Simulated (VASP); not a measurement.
# YSi (Fm-3m) in VASP: single point with r2SCAN

Aim: the single point of YSi with r2SCAN.

Program: VASP 6.6.1. These are calculated values, not measurements. Logs are shortened: lines on timing, memory, paths and dates and some standing lists are left out, and cuts for length are marked.

### 1 The cell of the first run

It takes space group Fm-3m (No. 225, cubic). Conventional cell: a = 5.669 Å, b = 5.669 Å, c = 5.669 Å, α = 90.00°, β = 90.00°, γ = 90.00°. Within 3.7 Å of Si (site symmetry m-3m) lie 6 Y at 2.83 Å. Within 3.7 Å of Y (site symmetry m-3m) lie 6 Si at 2.83 Å.

### 2 Single point, r2SCAN

Input file POSCAR:

```
YSi
1.0
    0.0000000000      2.8345330000      2.8345330000
    2.8345330000      0.0000000000      2.8345330000
    2.8345330000      2.8345330000      0.0000000000
Si Y
1 1
Direct
    0.0000000000      0.0000000000      0.0000000000
    0.5000000000      0.5000000000      0.5000000000
```

Input file INCAR.step1:

```
SYSTEM = YSi
PREC = Accurate
ENCUT = 550
ISMEAR = -1
SIGMA = 0.1492
LREAL = .FALSE.
LASPH = .TRUE.
NELM = 120
NBANDS = 14
GGA = PE
ALGO = Normal
EDIFF = 1E-5
LWAVE = .TRUE.
LCHARG = .FALSE.
GGA_COMPAT = .FALSE.
```

Input file INCAR.step2:

```
SYSTEM = YSi
PREC = Accurate
ENCUT = 550
EDIFF = 1E-6
ISMEAR = -1
SIGMA = 0.1492
LREAL = .FALSE.
LASPH = .TRUE.
NELM = 120
ALGO = Normal
ISIF = 2
LWAVE = .FALSE.
LCHARG = .FALSE.
METAGGA = R2SCAN
LMIXTAU = .TRUE.
NBANDS = 14
ISTART = 1
GGA_COMPAT = .FALSE.
```

Input file KPOINTS:

```
Automatic mesh
0
G
  10 10 10
  0 0 0
```

Potentials or basis: VASP PAW PBE potentials, release 64 (Si, Y_sv).

On the command line:

```bash
cat potpaw_PBE.64/Si/POTCAR potpaw_PBE.64/Y_sv/POTCAR > POTCAR
cp INCAR.step1 INCAR
mpirun -np 1 vasp_std > vasp.out
cp INCAR.step2 INCAR
mpirun -np 1 vasp_std > vasp.out
```

OUTCAR:

```text
SYSTEM = YSi
   PREC = Accurate
   ENCUT = 550
   EDIFF = 1E-6
   ISMEAR = -1
   LREAL = .FALSE.
   LASPH = .TRUE.
   NELM = 120
   ISIF = 2
   METAGGA = R2SCAN
   ISTART = 1

 ion  position               nearest neighbor table
   1  0.000  0.000  0.000-   2 2.83   2 2.83   2 2.83   2 2.83   2 2.83   2 2.83
   2  0.500  0.500  0.500-   1 2.83   1 2.83   1 2.83   1 2.83   1 2.83   1 2.83

  LATTYP: Found a face centered cubic cell.
 ALAT       =     5.6690660000

  Lattice vectors:

 A1 = (   0.0000000000,   2.8345330000,   2.8345330000)
 A2 = (   2.8345330000,   0.0000000000,   2.8345330000)
 A3 = (   2.8345330000,   2.8345330000,   0.0000000000)

Analysis of symmetry for initial positions (statically):
=====================================================================
 Subroutine PRICEL returns:
 Original cell was already a primitive cell.

 Routine SETGRP: Setting up the symmetry group for a
 face centered cubic supercell.

 Subroutine GETGRP returns: Found 48 space group operations
 (whereof 48 operations were pure point group operations)
 out of a pool of 48 trial point group operations.

The static configuration has the point symmetry O_h .

Analysis of symmetry for dynamics (positions and initial velocities):
=====================================================================
 Subroutine PRICEL returns:
 Original cell was already a primitive cell.

 Routine SETGRP: Setting up the symmetry group for a
 face centered cubic supercell.

 Subroutine GETGRP returns: Found 48 space group operations
 (whereof 48 operations were pure point group operations)
 out of a pool of 48 trial point group operations.

The dynamic configuration has the point symmetry O_h .

 Subroutine INISYM returns: Found 48 space group operations
 (whereof 48 operations are pure point group operations),
 and found     1 'primitive' translations

----------------------------------------------------------------------------------------

                                     Primitive cell

  volume of cell :      45.5485

  direct lattice vectors                    reciprocal lattice vectors
     0.000000000  2.834533000  2.834533000    -0.176395900  0.176395900  0.176395900
     2.834533000  0.000000000  2.834533000     0.176395900 -0.176395900  0.176395900
     2.834533000  2.834533000  0.000000000     0.176395900  0.176395900 -0.176395900

  length of vectors
     4.008635012  4.008635012  4.008635012     0.305526661  0.305526661  0.305526661

[... 88 lines left out ...]
   POTIM  = 0.5000    time-step for ionic-motion
   TEBEG  =    0.0;   TEEND  =   0.0 temperature during run
   PSTRESS=    0.0 pullay stress
   NELECT =      15.0000    total number of electrons
   NUPDOWN=      -1.0000    fix difference up-down
   EMIN   =  10.00;   EMAX   =-10.00  energy-range for DOS
   EFERMI =   0.00;   METHOD = LEGACY
   ISMEAR =    -1;   SIGMA  =   0.15  broadening in eV -4-tet -1-fermi 0-gaus
   EFERMI_NEDOS =   21; number of points for ismear=-14 and -15
   IALGO  =     38    algorithm
   IMIX   =      4    mixing-type and parameters
     AMIX     =   0.40;   BMIX     =  1.00
     AMIX_MAG =   1.60;   BMIX_MAG =  1.00
  volume/ion in A,a.u.               =      22.77       153.69
  Fermi-wavevector in a.u.,A,eV,Ry     =   1.130526  2.136384 17.389445  1.278088
  Thomas-Fermi vector in A             =   2.267222
   LORBIT       =      0    0 simple, 1 ext, 2 COOP (PROOUT), +10 PAW based schemes
   METAGGA = R2SCAN    functional components
   LHFCALC =     F    Hartree Fock is set to
   AEXX    =    0.0000 exact exchange contribution
   IVDW    =     0    specifies the selected vdW correction
   LEPSILON=     F    determine dielectric tensor
   LRPA    =     F    only Hartree local field effects (RPA)
 non-spin polarized calculation
  energy-cutoff  :      550.00
  volume of cell :       45.55
 maximum number of plane-waves:      1363
   NGX = 15   NGY = 15   NGZ = 15

 number of electron      14.9999999 magnetization

 Free energy of the ion-electron system (eV)
  ---------------------------------------------------
  ext. energy  EPLUGINS =         0.00000000
  ---------------------------------------------------
  free energy    TOTEN  =       -30.07545823 eV

  energy without entropy =      -29.95696339  energy(sigma->0) =      -30.01621081

 E-fermi :   4.1826     XC(G=0): -10.6688

 val. band max:        4.1563101340   @ k =   0.5000   0.5000   0.0000
 cond. band min:       4.2529469055   @ k =   0.4000   0.2000   0.0000
 fundamental gap:      0.0966367715
 Fermi energy:         4.1826324020

 k-point     1 :       0.0000    0.0000    0.0000
  band No.  band energies     occupation
      1     -38.6192      2.00000
      2     -17.9351      2.00000
      3     -17.9351      2.00000
      4     -17.9351      2.00000
      5      -4.4953      2.00000
      6       6.3169      0.00000
      7       6.3169      0.00000
      8       6.3169      0.00000
      9       6.7265      0.00000
     10       6.7265      0.00000
     11       6.7265      0.00000
     12       6.9731      0.00000
     13       6.9731      0.00000
     14      12.2756      0.00000
[... 377 lines left out ...]
      1     -38.5981      2.00000
      2     -18.1313      2.00000
      3     -18.0138      2.00000
      4     -18.0057      2.00000
      5      -2.8703      2.00000
      6       2.1760      2.00000
      7       3.9517      1.64911
      8       4.7828      0.03518
      9       5.5635      0.00019
     10       8.2789      0.00000
     11      10.1138      0.00000
     12      10.2882      0.00000
     13      11.4247      0.00000
     14      12.1206      0.00000

 [... further k-points ...]

------------------------ aborting loop because EDIFF is reached ----------------------------------------

  FORCE on cell =-STRESS in cart. coord.  units (eV):
  Direction    XX          YY          ZZ          XY          YZ          ZX
  --------------------------------------------------------------------------------------
  -------------------------------------------------------------------------------------
  Total        2.0108980      2.0108980      2.0108980      0.0000000     -0.0000000     -0.0000000
  in kB       70.7336512     70.7336512     70.7336512      0.0000000     -0.0000000     -0.0000000
  external PRESSURE =      70.7336512 kB  Pullay stress =       0.0000000 kB

 VOLUME and BASIS-vectors are now :
 -----------------------------------------------------------------------------
  energy-cutoff  :      550.00
  volume of cell :       45.55
      direct lattice vectors                 reciprocal lattice vectors
     0.000000000  2.834533000  2.834533000    -0.176395900  0.176395900  0.176395900
     2.834533000  0.000000000  2.834533000     0.176395900 -0.176395900  0.176395900
     2.834533000  2.834533000  0.000000000     0.176395900  0.176395900 -0.176395900

 POSITION                                       TOTAL-FORCE (eV/Angst)
 -----------------------------------------------------------------------------------
      0.00000      0.00000      0.00000        -0.000000      0.000000     -0.000000
      2.83453      2.83453      2.83453         0.000000     -0.000000      0.000000
 -----------------------------------------------------------------------------------
    total drift:                               -0.000000     -0.000000      0.000000

  FREE ENERGIE OF THE ION-ELECTRON SYSTEM (eV)
  ---------------------------------------------------
  free  energy   TOTEN  =       -30.0754582267 eV

  energy  without entropy=      -29.9569633891  energy(sigma->0) =      -30.01621081
```

OUTCAR.step1:

```text
SYSTEM = YSi
   PREC = Accurate
   ENCUT = 550
   ISMEAR = -1
   LREAL = .FALSE.
   LASPH = .TRUE.
[... 628 lines left out ...]
      0.00000      0.00000      0.00000        -0.000000     -0.000000      0.000000
      2.83453      2.83453      2.83453         0.000000      0.000000     -0.000000
 -----------------------------------------------------------------------------------
    total drift:                               -0.000000     -0.000000      0.000000

  FREE ENERGIE OF THE ION-ELECTRON SYSTEM (eV)
  ---------------------------------------------------
  free  energy   TOTEN  =       -12.8084993514 eV

  energy  without entropy=      -12.6825473258  energy(sigma->0) =      -12.74552334
```

OSZICAR.step1:

```text
N       E                     dE             d eps       ncg     rms          rms(c)
DAV:   1     0.430070119421E+02    0.43007E+02   -0.70183E+03  1316   0.963E+02
DAV:   2    -0.105243674889E+02   -0.53531E+02   -0.50816E+02  1742   0.208E+02
DAV:   3    -0.132783771753E+02   -0.27540E+01   -0.27185E+01  2026   0.330E+01
DAV:   4    -0.133891309066E+02   -0.11075E+00   -0.11071E+00  1584   0.569E+00
DAV:   5    -0.133922595408E+02   -0.31286E-02   -0.31285E-02  1896   0.798E-01    0.310E+01
DAV:   6    -0.128572764810E+02    0.53498E+00   -0.78951E-01  1532   0.521E+00    0.209E+01
DAV:   7    -0.128327053125E+02    0.24571E-01   -0.61805E-01  1772   0.459E+00    0.295E+00
DAV:   8    -0.128090544781E+02    0.23651E-01   -0.15232E-01  1538   0.246E+00    0.355E-01
DAV:   9    -0.128085753194E+02    0.47916E-03   -0.76174E-03  1478   0.623E-01    0.189E-01
DAV:  10    -0.128084907887E+02    0.84531E-04   -0.38236E-04  1770   0.156E-01    0.136E-01
DAV:  11    -0.128084993514E+02   -0.85628E-05   -0.45306E-05  1470   0.558E-02
   1 F= -.12808499E+02 E0= -.12745523E+02  d E =-.125952E+00
```

It took 74 s on 1 thread of Intel Xeon (Emerald Rapids), shared host; peak memory 0.22 GiB.

What came out:

| Item | Value |
| --- | --- |
| Free energy | -30.0755 eV |
| Pressure | 7.1 GPa |
| Band gap on the k mesh | zero (an odd number of electrons rules out a gap without spin polarisation) |

Caveat: the cell stands under pressure; the PAW data sets were made with another functional, which shifts forces and pressure a little; an odd number of electrons without spin polarisation forces a metal; a magnetic or distorted state may lie lower.

The gap in the log of VASP goes by the Fermi energy; the results here count the filled bands.